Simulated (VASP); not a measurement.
Calculation: r2SCAN meta-GGA, VASP's PBE PAW potentials (set 64) (plane waves; VASP).

Input for VASP

### INCAR
```
ALGO=Normal
EDIFF=1E-6
EDIFFG=-0.02
ENCUT=520
IBRION=2
ISIF=3
ISMEAR=0
LASPH=.True.
LCHARG=.False.
LMIXTAU=.True.
LREAL=.False.
LWAVE=.False.
METAGGA=R2SCAN
NELM=100
NSW=60
PREC=Accurate
SIGMA=0.05
SYSTEM=Be2C
```

### POSCAR
```
Be2C
1.0
  0.0000000000   2.1548231991   2.1548231991
  2.1548231991   0.0000000000   2.1548231991
  2.1548231991   2.1548231991   0.0000000000
Be C
2 1
Cart
  1.0774115995   1.0774115995   1.0774115995
  3.2322347986   3.2322347986   3.2322347986
  4.3096463982   4.3096463982   4.3096463982
```

### KPOINTS
```
K-points
0
Gamma
8 8 8
0 0 0
```

POTCAR, in this order: Be C (PBE.64 set). Program: vasp_std.

Question: What will the output report for the number of irreducible k-points (NKPTS), number of bands (NBANDS), largest plane-wave count, number of space-group operations, FFT grid (NGX, NGY, NGZ)?

Answer: 
```json
{
  "number of irreducible k-points (NKPTS)": "29",
  "number of bands (NBANDS)": "8",
  "largest_plane_wave_count": "553",
  "number_of_space_group_operations": "48",
  "FFT grid (NGX, NGY, NGZ)": "24 × 24 × 24"
}
```

The compound is Be2C in the antifluorite structure. This run relaxes it. Symmetry was kept, so distortions that lower it aren't found. The start is the result of an earlier pass.
